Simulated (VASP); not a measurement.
A VASP calculation is set up with these files.

**POSCAR**
```
Na
1
   -2.1726000000     2.1726000000     2.1726000000
    2.1726000000    -2.1726000000     2.1726000000
    2.1726000000     2.1726000000    -2.1726000000
Na
1
Direct
  0.0000000000   0.0000000000   0.0000000000
```

### KPOINTS
```
Automatic mesh
0
Gamma
9 9 9
0 0 0
```

### INCAR
```
SYSTEM = Na
PREC = Accurate
ENCUT = 400
EDIFF = 1E-6
NELM = 100
ALGO = Normal
LREAL = .FALSE.
LASPH = .TRUE.
ISMEAR = 1
SIGMA = 0.1
LWAVE = .FALSE.
LCHARG = .FALSE.
ISIF = 2
METAGGA = R2SCAN
LEPSILON = .TRUE.
```

POTCAR, in this order: Na_pv (PBE.64 set). Program: vasp_std.

Output of the run:

File standard output:
```
 POSCAR found type information on POSCAR Na
 POSCAR found :  1 types and       1 ions
 Reading from existing POTCAR
 Reading from existing POTCAR

 -----------------------------------------------------------------------------
|                                                                             |
|               ----> ADVICE to this user running VASP <----                  |
|                                                                             |
|     You enforced a specific xc type in the INCAR file but a different       |
|     type was found in the POTCAR file.                                      |
|     I HOPE YOU KNOW WHAT YOU ARE DOING!                                     |
|                                                                             |
 -----------------------------------------------------------------------------

 LDA part: xc-table for (None), standard interpolation
 POSCAR, INCAR and KPOINTS ok, starting setup
 WAVECAR not read
 entering main loop
       N       E                     dE             d eps       ncg     rms          rms(c)
DAV:   1     0.161303863460E+02    0.16130E+02   -0.36261E+03   511   0.694E+02
DAV:   2    -0.361248314866E+01   -0.19743E+02   -0.19743E+02   504   0.140E+02
DAV:   3    -0.401585277878E+01   -0.40337E+00   -0.40337E+00   658   0.275E+01
DAV:   4    -0.401933242750E+01   -0.34796E-02   -0.34796E-02   595   0.217E+00
DAV:   5    -0.401939625750E+01   -0.63830E-04   -0.63830E-04   665   0.257E-01    0.196E-01
DAV:   6    -0.354943029637E+01    0.46997E+00   -0.22931E-01   490   0.630E+00    0.338E-01
DAV:   7    -0.354881182447E+01    0.61847E-03   -0.28596E-03   560   0.558E-01    0.324E-01
DAV:   8    -0.354578318716E+01    0.30286E-02   -0.24196E-02   490   0.289E+00    0.102E-01
DAV:   9    -0.354659306745E+01   -0.80988E-03   -0.41488E-04   546   0.354E-01    0.120E-01
DAV:  10    -0.355040229112E+01   -0.38092E-02   -0.36316E-03   490   0.937E-01    0.122E-02
DAV:  11    -0.355088959135E+01   -0.48730E-03   -0.92016E-05   735   0.125E-01    0.327E-03
DAV:  12    -0.355093547590E+01   -0.45885E-04   -0.12437E-06   483   0.207E-02    0.171E-03
DAV:  13    -0.355091497603E+01    0.20500E-04   -0.68506E-07   308   0.190E-02    0.228E-04
DAV:  14    -0.355091507815E+01   -0.10212E-06   -0.33586E-08   245   0.183E-03
   1 F= -.35509151E+01 E0= -.35508483E+01  d E =-.200335E-03

 -----------------------------------------------------------------------------
|                                                                             |
|     EEEEEEE  RRRRRR   RRRRRR   OOOOOOO  RRRRRR      ###     ###     ###     |
|     E        R     R  R     R  O     O  R     R     ###     ###     ###     |
|     E        R     R  R     R  O     O  R     R     ###     ###     ###     |
|     EEEEE    RRRRRR   RRRRRR   O     O  RRRRRR       #       #       #      |
|     E        R   R    R   R    O     O  R   R                               |
|     E        R    R   R    R   O     O  R    R      ###     ###     ###     |
|     EEEEEEE  R     R  R     R  OOOOOOO  R     R     ###     ###     ###     |
|                                                                             |
|     You have switched on METAGGA and linear-response routines. This         |
|     combination is currently not supported. If you have selected            |
|     LEPSILON=.TRUE., you can try using LCALCEPS=.TRUE. instead. In all      |
|     other cases, VASP will stop. SOOO sorry...                              |
|                                                                             |
|       ---->  I REFUSE TO CONTINUE WITH THIS SICK JOB ... BYE!!! <----       |
|                                                                             |
 -----------------------------------------------------------------------------
```

### Question
From input and log, find the fault in this run and mend it.

### Answer
The cause: LEPSILON was set with a meta-GGA. VASP stops with an error: You have switched on METAGGA and linear-response routines. This combination is currently not supported. If you have selected LEPSILON=.TRUE., you can try using LCALCEPS=.TRUE. instead. In all other cases, VASP will stop. SOOO sorry... ----> I REFUSE TO CONTINUE WITH THIS SICK JOB ... BYE!!! <---- To mend it, remove LEPSILON: bcc Na is a metal, for which neither LEPSILON nor finite fields (LCALCEPS) give a meaningful static dielectric constant. For an insulator, use a GGA with LEPSILON, or LCALCEPS with the meta-GGA. The plain static run on this cell without LEPSILON (PBE GGA, plane waves, VASP's PBE PAW potentials (set 64)) converges, and its OSZICAR ends with
```
   1 F= -.13062643E+01 E0= -.13061989E+01  d E =-.196309E-03
```

The compound is Na in the bcc structure. The cell was not relaxed at this level.
